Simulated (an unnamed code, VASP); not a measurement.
# SiGe ([001] superlattice of 2 + 2 atomic layers (invented)): VASP beside the unnamed code

One calculation is typed for both programs; each brings its own data sets. How far apart do they land? The cell is generated by rule, not measured, and may not be a known phase. The cell is taken from a series of runs on this material, whose earlier steps may have relaxed, scaled, displaced or heated it; both programs get it as it stands.

Method: plane waves, with VASP 6.6.1 beside it; r2SCAN, in the unnamed code.

### Step 1. The starting structure

It takes space group Pmma (No. 51, orthorhombic). Conventional cell: a = 3.925 Å, b = 3.929 Å, c = 5.536 Å, α = 90.00°, β = 90.00°, γ = 90.00°. Si has 2 Si at 2.37 Å and 2 Ge at 2.40 Å nearest. Nearest to Ge lie 2 Si at 2.40 Å and 2 Ge at 2.44 Å. Farther neighbours are not listed.

### Step 2. VASP: relaxation of cell and atoms, r2SCAN

The relaxed volume is the usual yardstick between codes: in a stiff, nearly cubic crystal its relative difference is about their pressure difference at one cell divided by the bulk modulus.

Lines of VASP's logs that name or quote its potential files are left out.

File INCAR:

```
SYSTEM = SiGe
PREC = Accurate
ENCUT = 550
EDIFF = 1E-07
NELM = 120
ISMEAR = 0
SIGMA = 0.01
LREAL = .FALSE.
ALGO = Normal
METAGGA = R2SCAN
LASPH = .TRUE.
NBANDS = 24
LORBIT = 11
LWAVE = .FALSE.
LCHARG = .FALSE.
ISIF = 3
IBRION = 2
NSW = 80
EDIFFG = -0.005
GGA_COMPAT = .FALSE.
NELMIN = 4
EFERMI = MIDGAP
LMIXTAU = .TRUE.
KPAR = 2
```

File POSCAR:

```
SiGe
1.0
    3.9254350000      0.0000000000      0.0000000000
    0.0000000000      3.9291670000      0.0000000000
    0.0000000000      0.0000000000      5.5364720000
Si Ge
2 2
Direct
    0.7499999363      0.0000000000      0.6200155984
    0.2500000637      0.0000000000      0.3799842210
    0.2500000637      0.4999998727      0.1305249986
    0.7499999363      0.4999998727      0.8694750014
```

File KPOINTS:

```
Automatic mesh
0
Gamma
6 6 4
0 0 0
```

Potentials, in the order of the species: Si and Ge_d (PBE family, release 64).

On the command line:

```console
$ mpirun -np 2 vasp_std
```

Numbers of over 12 decimals in the logs are rounded to 6 here.

Log:

```text
[banner, memory and clock lines left out]
running    2 mpi-ranks, on    1 nodes
 distrk:  each k-point on    1 cores,    2 groups
 distr:  one band on    1 cores,    1 groups

 POSCAR found type information on POSCAR SiGe
 POSCAR found :  2 types and       4 ions
|                                                                             |
|               ----> ADVICE to this user running VASP <----                  |
|                                                                             |
|     You enforced a specific xc type in the INCAR file but a different       |
|     [... a line on the potential file left out ...]
|     I HOPE YOU KNOW WHAT YOU ARE DOING!                                     |
|                                                                             |

 LDA part: xc-table for (None), standard interpolation
 POSCAR, INCAR and KPOINTS ok, starting setup
 FFT: planning ... GRIDC
 FFT: planning ... GRID_SOFT
 FFT: planning ... GRID
 WAVECAR not read
 entering main loop
       N       E                     dE             d eps       ncg     rms          rms(c)
DAV:   1     0.246531163825E+03    0.24653E+03   -0.19265E+04  2656   0.340E+03
DAV:   2    -0.631025114484E+01   -0.25284E+03   -0.24636E+03  2352   0.727E+02
DAV:   3    -0.474122376934E+02   -0.41102E+02   -0.40751E+02  2944   0.166E+02
DAV:   4    -0.490444398405E+02   -0.16322E+01   -0.16317E+01  2584   0.388E+01
DAV:   5    -0.490814809430E+02   -0.37041E-01   -0.37038E-01  2904   0.631E+00    0.676E+00
DAV:   6    -0.463219239305E+02    0.27596E+01   -0.44716E-01  2560   0.948E+00    0.431E+00
DAV:   7    -0.435677554505E+02    0.27542E+01   -0.63833E-01  2512   0.793E+00    0.840E-01
DAV:   8    -0.449370640985E+02   -0.13693E+01   -0.46757E-01  2336   0.543E+00    0.278E-01
DAV:   9    -0.451785235238E+02   -0.24146E+00   -0.84267E-02  2776   0.200E+00    0.251E-01
DAV:  10    -0.452167618907E+02   -0.38238E-01   -0.67235E-02  2376   0.186E+00    0.226E-01
DAV:  11    -0.452141751602E+02    0.25867E-02   -0.63445E-03  2544   0.588E-01    0.191E-01
DAV:  12    -0.452293093167E+02   -0.15134E-01   -0.10937E-02  2456   0.810E-01    0.715E-02
DAV:  13    -0.452272706019E+02    0.20387E-02   -0.29517E-03  2376   0.452E-01    0.689E-02
DAV:  14    -0.452284533504E+02   -0.11827E-02   -0.17128E-04  2776   0.111E-01    0.551E-02
DAV:  15    -0.452287084778E+02   -0.25513E-03   -0.20199E-05  2640   0.308E-02    0.531E-02
DAV:  16    -0.452301369818E+02   -0.14285E-02   -0.22185E-04  2480   0.101E-01    0.260E-02
DAV:  17    -0.452308853752E+02   -0.74839E-03   -0.35569E-04  2584   0.138E-01    0.805E-03
DAV:  18    -0.452308698375E+02    0.15538E-04   -0.37743E-05  2672   0.482E-02    0.724E-03
DAV:  19    -0.452308810812E+02   -0.11244E-04   -0.30168E-06  2688   0.145E-02    0.101E-02
DAV:  20    -0.452309346106E+02   -0.53529E-04   -0.28696E-05  2344   0.396E-02    0.351E-03
DAV:  21    -0.452309352170E+02   -0.60640E-06   -0.14271E-06  2440   0.866E-03    0.228E-03
DAV:  22    -0.452309359477E+02   -0.73077E-06   -0.25552E-07  2048   0.397E-03    0.236E-03
DAV:  23    -0.452309364330E+02   -0.48523E-06   -0.18830E-07  2024   0.406E-03    0.158E-03
DAV:  24    -0.452309365282E+02   -0.95246E-07   -0.33825E-08  1376   0.172E-03
   1 F= -.45230937E+02 E0= -.45230937E+02  d E =-.452309E+02
[...]
2 F= -.45230981E+02 E0= -.45230981E+02  d E =-.440420E-04
[...]
3 F= -.45230980E+02 E0= -.45230980E+02  d E =-.437176E-04
[...]
4 F= -.45230981E+02 E0= -.45230981E+02  d E =-.448642E-04
 curvature:  -0.55 expect dE=-0.424E-05 dE for cont linesearch -0.148E-07
 trial: gam= 0.08003 g(F)=  0.611E-05 g(S)=  0.162E-05 ort = 0.146E-05 (trialstep = 0.104E+01)
 search vector abs. value=  0.847E-05
 bond charge predicted
       N       E                     dE             d eps       ncg     rms          rms(c)
DAV:   1    -0.452309832159E+02   -0.18492E-05   -0.17394E-03  2728   0.316E-01    0.138E-02
DAV:   2    -0.452309836673E+02   -0.45138E-06   -0.39609E-05  2912   0.653E-02    0.854E-03
DAV:   3    -0.452309800806E+02    0.35867E-05   -0.48612E-06  3328   0.313E-02    0.128E-03
DAV:   4    -0.452309811558E+02   -0.10752E-05   -0.23087E-06  2376   0.147E-02    0.753E-04
DAV:   5    -0.452309812266E+02   -0.70833E-07   -0.64207E-07  2016   0.621E-03
   5 F= -.45230981E+02 E0= -.45230981E+02  d E =0.165753E-06
 trial-energy change:    0.000000  1 .order   -0.000001   -0.000008    0.000006
 step:   0.4704(harm=  0.5872)  dis= 0.00019  next Energy=   -45.230983 (dE=-0.175E-05)
 reached required accuracy - stopping structural energy minimisation
```

From OUTCAR (step 2):

```text
ion  position               nearest neighbor table
   1  0.750  0.000  0.620-   2 2.37   2 2.37   4 2.40   4 2.40
   2  0.250  0.000  0.380-   1 2.37   1 2.37   3 2.40   3 2.40
   3  0.250  0.500  0.131-   2 2.40   2 2.40   4 2.44   4 2.44
   4  0.750  0.500  0.869-   1 2.40   1 2.40   3 2.44   3 2.44

  LATTYP: Found a simple orthorhombic cell.
 ALAT       =     3.9254350000
 B/A-ratio  =     1.0009507227
 C/A-ratio  =     1.4104098017

 Subroutine GETGRP returns: Found  8 space group operations
 (whereof  4 operations were pure point group operations)

The static configuration has the point symmetry C_2h.
 The point group associated with its full space group is D_2h.

 Found     48 irreducible k-points:

   k-points           NKPTS =     48   k-points in BZ     NKDIM =     48   number of bands    NBANDS=     24

   dimension x,y,z NGX =    30 NGY =   30 NGZ =   42
   dimension x,y,z NGXF=    60 NGYF=   60 NGZF=   84

   ENCUT  =  550.0 eV  40.42 Ry    6.36 a.u.   7.51  7.51 10.59*2*pi/ulx,y,z

   NELECT =      36.0000    total number of electrons

 k-points in reciprocal lattice and weights: Automatic mesh
   0.00000000  0.00000000  0.00000000       0.007
   0.16666667  0.00000000  0.00000000       0.014
   0.33333333  0.00000000  0.00000000       0.014
   0.50000000  0.00000000  0.00000000       0.007
   0.00000000  0.16666667  0.00000000       0.014
   0.16666667  0.16666667  0.00000000       0.028
   0.33333333  0.16666667  0.00000000       0.028
   0.50000000  0.16666667  0.00000000       0.014
   0.00000000  0.33333333  0.00000000       0.014
[...]
0.33333333  0.50000000  0.50000000       0.014
   0.50000000  0.50000000  0.50000000       0.007

 average (electrostatic) potential at core
       1 -87.1086       2 -87.1086       3 -78.6935       4 -78.6935

 E-fermi :   5.5694

 k-point     1 :       0.0000    0.0000    0.0000
  band No.  band energies     occupation
    ...
     14       2.0608      2.00000
     15       2.0729      2.00000
     16       5.1610      2.00000
     17       5.2067      2.00000
     18       5.2700      2.00000
     19       6.0601      0.00000
     20       6.2632      0.00000
     21       7.3854      0.00000
     22       7.9375      0.00000
     23       7.9548      0.00000
    ...

 k-point     2 :       0.1667    0.0000    0.0000
  band No.  band energies     occupation
    ...
     14       1.1531      2.00000
     15       2.2787      2.00000
     16       3.3237      2.00000
     17       4.2764      2.00000
     18       5.0527      2.00000
     19       6.4128      0.00000
     20       7.5111      0.00000
     21       8.2134      0.00000
     22       8.3163      0.00000
     23       8.4029      0.00000
    ...

 k-point     3 :       0.3333    0.0000    0.0000
  band No.  band energies     occupation
    ...
     14       0.5341      2.00000
     15       1.0632      2.00000
     16       2.6591      2.00000
     17       2.8615      2.00000
     18       4.5281      2.00000
     19       6.9877      0.00000
     20       8.0322      0.00000
     21       8.9751      0.00000
     22       9.3676      0.00000
     23      10.9200      0.00000
    ...

  Total       -0.0157096      0.0053400     -0.0063823      0.0000000      0.0000000      0.0000000
  in kB       -0.2946750      0.1001665     -0.1197177      0.0000000      0.0000000      0.0000000
  external PRESSURE =      -0.1047421 kB  Pullay stress =       0.0000000 kB

  energy-cutoff  :      550.00
  volume of cell :       85.41
      direct lattice vectors                 reciprocal lattice vectors
     3.925130081  0.000000000  0.000000000     0.254768627  0.000000000  0.000000000
     0.000000000  3.929974702  0.000000000     0.000000000  0.254454564  0.000000000
    -0.000000000  0.000000000  5.537168000    -0.000000000  0.000000000  0.180597735

 POSITION                                       TOTAL-FORCE (eV/Angst)
 -----------------------------------------------------------------------------------
      2.94385      0.00000      3.43209        -0.000000      0.000000     -0.001914
      0.98128      0.00000      2.10508        -0.000000      0.000000      0.001914
      0.98128      1.96499      0.72423         0.000000      0.000000     -0.004432
      2.94385      1.96499      4.81294        -0.000000      0.000000      0.004432
 -----------------------------------------------------------------------------------
    total drift:                                0.000270      0.000638     -0.000234

  FREE ENERGIE OF THE ION-ELECTRON SYSTEM (eV)
  ---------------------------------------------------
  free  energy   TOTEN  =       -45.2309812266 eV

  energy  without entropy=      -45.2309812266  energy(sigma->0) =      -45.23098123

 reached required accuracy - stopping structural energy minimisation

 total charge
# of ion       s       p       d       tot
------------------------------------------
    1        0.749   0.930   0.000   1.679
    2        0.749   0.930   0.000   1.679
    3        1.093   1.346  10.026  12.464
    4        1.093   1.346  10.026  12.464
--------------------------------------------------
tot          3.683   4.551  20.051  28.285

[... 3 further parts left out ...]
```

The run keeps the 8 symmetry operations of its start, so it cannot find a distortion of lower symmetry.

### Step 3. The unnamed code: relaxation of cell and atoms, r2SCAN

The unnamed code runs on its PAW soft_1 files.

The same cell, functional and mesh now go to the unnamed code, which takes its cutoff from its data sets.

File input.yaml:

```yaml
crystal:
  lattice:
    - [3.9254348252, 0.0, 0.0]
    - [0.0, 3.9291667349, 0.0]
    - [0.0, 0.0, 5.5364717659]
  atoms:
    - { symbol: Si, position: [0.75, 0.0, 0.6200157019] }
    - { symbol: Si, position: [0.25, 0.0, 0.3799842981] }
    - { symbol: Ge, position: [0.25, 0.5, 0.1305249698] }
    - { symbol: Ge, position: [0.75, 0.5, 0.8694750302] }
kpoints:
  mp_grid: { grid: [6, 6, 4] }
hamiltonian:
  xc: r2scan
  pseudopotentials: { kind: paw, paw: { folder: soft_1 } }
scf:
  occupations: { method: fixed }
output:
  forces: true
  stress: true
  eigenvalues: true
relax:
  adjacent_minimum: "off"
  f_tol: 0.001
  max_steps: 60
  cell: { stress_tol: 0.01 }
```

On the command line:

```console
$ dft run input.yaml --threads 4 --pin off --max-ram 9216MiB --backend cpu --events-out ev --progress --plain --runs-dir out
```

Log:

```text
Engine: dft, x86_64-unknown-linux-gnu
Pseudopotentials: kind: paw
Pseudopotential: Si, paw, valence charge 4, recommended cutoff 500 eV (meta_gga), soft_1/Si.paw
Pseudopotential: Ge, paw, valence charge 14, recommended cutoff 500 eV (meta_gga), soft_1/Ge.paw
Functional definition: r2SCAN
  parameter k0 = 0.174
  parameter k1 = 0.065
  parameter a1 = 4.9479
  exchange = r2scan_x(k0 = k0, k1 = k1, a1 = a1)
  correlation = r2scan_c
Crystal: 4 atoms, lattice volume = 85.393 Å³
Basis set: ecut = 500 eV, 2165 PW (Γ), exchange–correlation on 120×120×180 points (64 copies of the dense FFT grid, shifted against one another)
Bands: 22, of which v1, the nominal top of the filled ones, is band 18 counted from 1 (17 counted from 0)
Symmetry: 8 space group operations
Space group: Pmma (ITA 51), of the structure as read, at distance tolerance 4.4e-5 Å
k-points: 48 of 144
Non-local potential: Si, projectors of the file, l = 0: 2, l = 1: 2, l = 2: 1
Non-local potential: Ge, projectors of the file, l = 0: 2, l = 1: 2, l = 2: 3, l = 3: 1
PAW form: soft (Blöchl's): semilocal exchange-correlation on the pseudo side does not see the compensation charge
PAW frozen core: Si, regenerated for the run's functional (the file was generated under x = pbe(κ = 0.804, μ = 0.219515), c = pbe(β = 0.066725))
PAW frozen core: Ge, regenerated for the run's functional (the file was generated under x = pbe(κ = 0.804, μ = 0.219515), c = pbe(β = 0.066725))
PAW one-centre angular grid: Si, 302 points (default); XC on 160 Gauss nodes
PAW one-centre angular grid: Ge, 590 points (default); XC on 160 Gauss nodes
Initial density: superposition of atomic densities (chi_scale 0.1, normalization cell, long waves kept (reshape's long-wave potential 0.01 eV rms))
Initial wavefunctions: pseudopotential atomic-orbital guess
Functional: x = r2scan, c = r2scan; τ floored in thin density (d = 2e-4 eV/Å³)
SCF iter   1: F=—  HF=-9883.802658 eV  |F-HF|=—  |Δ(HF+E_count)|=         —  Δρ=4.22e-2  dr2=1.23e0  dr2_τ=1.73e-2  ethr=3.10e-3  ⟨swp⟩=4.7  Hψ=4465  notcnv=0  defer=82
preconditioner: auto → Resta (q_TF=auto, 2.362 Å⁻¹)  ε∞=4.4  [insulator: Δε(μ)=0.588 eV  Ē_g=8.689 eV  n_scr=20 (ndim 8)  ℏωp=16.1 eV  f_vac=0.000  ε∞_Penn≈4.4]
SCF iter   2: F=—  HF=-9883.851437 eV  |F-HF|=—  |Δ(HF+E_count)|=   4.88e-2  Δρ=2.59e-2  dr2=4.90e-1  dr2_τ=1.52e-3  ethr=3.10e-3  ⟨swp⟩=1.9  Hψ=1516  notcnv=0  defer=91
SCF iter   3: F=—  HF=-9883.905835 eV  |F-HF|=—  |Δ(HF+E_count)|=   5.44e-2  Δρ=2.74e-3  dr2=1.04e-2  dr2_τ=8.76e-5  ethr=1.36e-3  ⟨swp⟩=3.1  Hψ=1549  notcnv=0  defer=89
SCF iter   4: F=—  HF=-9883.903688 eV  |F-HF|=—  |Δ(HF+E_count)|=   2.15e-3  Δρ=1.47e-3  dr2=1.96e-3  dr2_τ=1.84e-5  ethr=2.89e-5  ⟨swp⟩=2.7  Hψ=2066  notcnv=0  defer=95
SCF iter   5: F=—  HF=-9883.904056 eV  |F-HF|=—  |Δ(HF+E_count)|=   3.69e-4  Δρ=5.33e-4  dr2=2.58e-4  dr2_τ=3.26e-6  ethr=5.44e-6  ⟨swp⟩=2.0  Hψ=2016  notcnv=0  defer=96
SCF iter   6: F=—  HF=-9883.904195 eV  |F-HF|=—  |Δ(HF+E_count)|=   1.39e-4  Δρ=1.03e-4  dr2=1.00e-5  dr2_τ=1.04e-7  ethr=7.17e-7  ⟨swp⟩=2.0  Hψ=1506  notcnv=0  defer=96
SCF iter   7: F=—  HF=-9883.904201 eV  |F-HF|=—  |Δ(HF+E_count)|=   5.99e-6  Δρ=1.40e-5  dr2=1.23e-7  dr2_τ=2.06e-9  ethr=2.79e-8  ⟨swp⟩=2.0  Hψ=1440  notcnv=0  defer=11
SCF iter   8: F=-9883.904201 eV  HF=-9883.904201 eV  |F-HF|=5.35e-10  |Δ(HF+E_count)|=   6.06e-8  Δρ=1.68e-6  dr2=1.71e-9  dr2_τ=3.65e-11  ethr=2.78e-10  ⟨swp⟩=7.1  Hψ=5101  notcnv=0
SCF 1 converged in 8 iterations: F = -9883.904201 eV  dr2 = 1.71e-9
  greatest PAW one-centre occupation: 0.998 electrons in one spin orbital (limit 2), on the Ge atom at site 3 (counted from 0), in its partial waves of l = 2
relax step   1: F+E_penalty+E_count = -9883.90420102 eV  Δ(F+E_penalty+E_count) = +0.000e0 eV  max|allowed force component| = 3.354e-3 eV/Å  Δτ_max = 0.0000 Å  P = -0.001 GPa  Ω = 85.393 Å³  (8 SCF iters, dr2 threshold 1.00e-7 eV, accepted)
[...]
relax step   2: F+E_penalty+E_count = -9883.90420239 eV  Δ(F+E_penalty+E_count) = -1.376e-6 eV  max|allowed force component| = 2.557e-3 eV/Å  Δτ_max = 0.0005 Å  P = -0.001 GPa  Ω = 85.392 Å³  energy of the carried Pulay correction = +8.124e-8 eV  (5 SCF iters, dr2 threshold 1.06e-9 eV, accepted)
[...]
relax step   3: F+E_penalty+E_count = -9883.90420399 eV  Δ(F+E_penalty+E_count) = -1.601e-6 eV  max|allowed force component| = 3.171e-4 eV/Å  Δτ_max = 0.0002 Å  P = -0.000 GPa  Ω = 85.392 Å³  energy of the carried Pulay correction = +1.397e-7 eV  (5 SCF iters, dr2 threshold 4.09e-10 eV, accepted)
[...]
relax step   4: F+E_penalty+E_count = -9883.90420291 eV  Δ(F+E_penalty+E_count) = +1.085e-6 eV  max|allowed force component| = 3.187e-4 eV/Å  Δτ_max = 0.0000 Å  P = -0.000 GPa  Ω = 85.392 Å³  stress off target by 1.42e-3 GPa  SCF on the basis re-selected at this cell (its energy is not comparable with the rows above)  (8 SCF iters)
basis re-selected at this cell: Δ(F+E_penalty+E_count) = +1.085e-6 eV, ΔP = -0.000 GPa vs the last step (what re-selecting the basis moved, of the pressure what is left beyond the Pulay correction that the steps carried, after the strain that the cell walked since its last selection, with what the two solves' SCF thresholds leave and, on support functions, any second-order correction that the steps lacked; it is no m [...]
SCF converged after 8 iterations
Free energy (F): -9883.904203 eV
Harris-Foulkes:  -9883.904203 eV  (|F-HF|=3.64e-12)
Internal energy: -9883.904203 eV  (E = F + TS)
E sigma→0 (E₀):  -9883.904203 eV
Fermi energy:    7.339694 eV
--- Per-component energies (eV) ---
  E_band       = -325.973637
  E_kinetic    = 266.316825
  E_local      = -5205.581544  (includes V_loc(G=0)·N_el)
  E_nonlocal   = 481.326483
  E_hartree    = 2484.688450
  E_xc         = -237.049113
  E_vxc        = -238.099847  (∫ρ·V_xc dr)
  E_paw        = -5090.041133  (= ΣΔE_a)
  E_vpaw       = -610.380127  (= ΣTr[D̂ρ^β])
  E_aug_tail   = 0.000020  (compensation charges beyond the density's cutoff)
  E_vtau       = 11.067631  (kinetic-family band-sum trace: ∫τ·v_τ [+ j·A + Jᵃ·Aᵃ] dr)
  E_ewald      = -2581.239803
  E_core_change = -2.324387  (= ΣΔE_core)
  E_smearing   = -0.000000  (= −TS)
  E_closure    = 0.000000  (closes the sum)
  Σ components = -9883.904203   (vs F -9883.904203, Δ=0.00e0)
--- Forces (eV/Å), atoms counted from 1 ---
  atom   1  Si     0.00000000     0.00000000    -0.00031874
  atom   2  Si    -0.00000000    -0.00000000     0.00031874
  atom   3  Ge     0.00000000     0.00000000    -0.00017009
  atom   4  Ge    -0.00000000     0.00000000     0.00017009
  max |Σ_I F_I| component: 0.00e0 eV/Å
--- Stress (GPa, compression-positive) ---
       -0.001417      -0.000000      -0.000000
       -0.000000       0.000644      -0.000000
       -0.000000      -0.000000      -0.000444
  P = ⅓ Tr σ = -0.0004 GPa (-0.004 kbar)
--- Band table (eV; the first three rows and the last of 48) ---
  k-point 0: bands = [... 14 lower, 4.1421, 7.2363, 7.2796, 7.3397, 8.1341, 8.3328, 9.4789, 10.0111]
  k-point 1: bands = [... 14 lower, 4.4136, 5.5685, 6.3940, 6.4543, 8.0166, 9.0039, 9.6712, 10.9664]
  k-point 2: bands = [... 14 lower, 4.9556, 5.1769, 5.2311, 5.4905, 8.2661, 8.7905, 10.6011, 10.8202]
  k-point 47: bands = [... 14 lower, 3.2248, 3.2248, 3.2949, 3.2949, 11.9246, 11.9246, 12.1913, 12.1913]
--- Relaxed structure (3 steps of the walk, 3 accepted, 1 SCFs on fresh bases) ---
  F+E_penalty+E_count = -9883.90420291 eV   max|allowed force component| = 3.187e-4 eV/Å   (the final SCF, on the basis selected at the relaxed cell)
  cell:  # Å, volume = 85.3918 Å³
    - [3.924830, 0, 0]
    - [0, 3.929846, 0]
    - [0, 0, 5.536303]
  atoms:
    - { symbol: Si, position: [0.75, 0, 0.620035] }
    - { symbol: Si, position: [0.25, 0, 0.379965] }
    - { symbol: Ge, position: [0.25, 0.5, 0.130578] }
    - { symbol: Ge, position: [0.75, 0.5, 0.869422] }
```

Elapsed: 29 s, on 4 threads of Intel Xeon at 2.50GHz (Skylake/Cascade Lake), shared host; peak memory 0.65 GiB.

The column dr2 measures how far the density is from self-consistency, as an energy; F and HF (Harris–Foulkes) agree once it is small.

### Step 4. Comparison

Known differences besides the potentials themselves: VASP keeps PBE cores, the unnamed code makes them for the functional; fixed occupations in the unnamed code, narrow Gaussian smearing in VASP; the cutoff is 500 eV in the unnamed code and 550 eV in VASP; the unnamed code adds a Pulay correction to the stress that steers its cell, VASP none. Total energies have different zeros and are not compared.

The two programs side by side:

```tsv
quantity	unnamed code	VASP	difference
volume (Å³)	85.39	85.41	-0.03 %
edge a after relaxation, in the typed setting (Å)	3.925	3.925	-0.01 %
edge b after relaxation, in the typed setting (Å)	3.930	3.930	-0.01 %
edge c after relaxation, in the typed setting (Å)	5.536	5.537	-0.02 %
```

### Step 5. What came out

```
difference in volume (relaxation of cell and atoms, r2SCAN) : -0.027 %
```

**Reading.** The difference in volume is -0.027 % (relaxation of cell and atoms, r2SCAN), within the 1.2 % picked in this series as the mark of a large difference, as far as the stopping tolerances let one tell. Such differences can come from data sets, numerical settings and the points named under the comparisons, not from the functional's error against experiment.

[Lines on the potential files, build, host, timing and source positions are cut from VASP's logs without a mark.]

[Logs are printed without paths, hosts, clocks, repeated set-up lines and the standing remarks that a program may print on its own settings, such as how far it seeks lower states.]

[Hosts, paths, dates, database ids (printed as entryN), source tags and the programs' standing remarks are cut or masked in the printed files.]

[VASP runs that did not converge can be left out without a line of their own.]
